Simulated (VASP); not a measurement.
OSZICAR of a VASP run on Pt (fcc):

### OSZICAR
```
       N       E                     dE             d eps       ncg     rms          rms(c)
DAV:   1     0.331619778371E+02    0.33162E+02   -0.52029E+03  4712   0.959E+02
DAV:   2    -0.608179782128E+01   -0.39244E+02   -0.37396E+02  4662   0.177E+02
DAV:   3    -0.648128985790E+01   -0.39949E+00   -0.39768E+00  5181   0.179E+01
DAV:   4    -0.648255696597E+01   -0.12671E-02   -0.12668E-02  4941   0.106E+00
DAV:   5    -0.648256542673E+01   -0.84608E-05   -0.84611E-05  4874   0.803E-02    0.120E+01
DAV:   6    -0.614413450564E+01    0.33843E+00   -0.91021E-01  4492   0.864E+00    0.636E+00
DAV:   7    -0.610694367405E+01    0.37191E-01   -0.14925E-01  4790   0.340E+00    0.248E+00
DAV:   8    -0.610362944590E+01    0.33142E-02   -0.43890E-03  4765   0.647E-01    0.460E-01
DAV:   9    -0.610350896562E+01    0.12048E-03   -0.47698E-05  4660   0.733E-02    0.175E-02
DAV:  10    -0.610351386288E+01   -0.48973E-05   -0.20568E-06  5131   0.143E-02    0.247E-03
DAV:  11    -0.610351394208E+01   -0.79198E-07   -0.46702E-08  3425   0.211E-03
   1 F= -.61035139E+01 E0= -.61036322E+01  d E =0.354627E-03
```

Problem. Which electronic solver shows in the log?

Solution. It is blocked Davidson (ALGO = Normal, or the opening steps of other solvers). The INCAR had ALGO = Normal.

Problem. Can the final energy be trusted as converged?

Solution. The run converged. It stopped with EDIFF = 1E-7, NELM = 100 (PBE GGA, plane waves, VASP's PBE PAW potentials (set 64)).

The compound is Pt in the fcc structure. This cell was strained or had an atom moved on purpose.
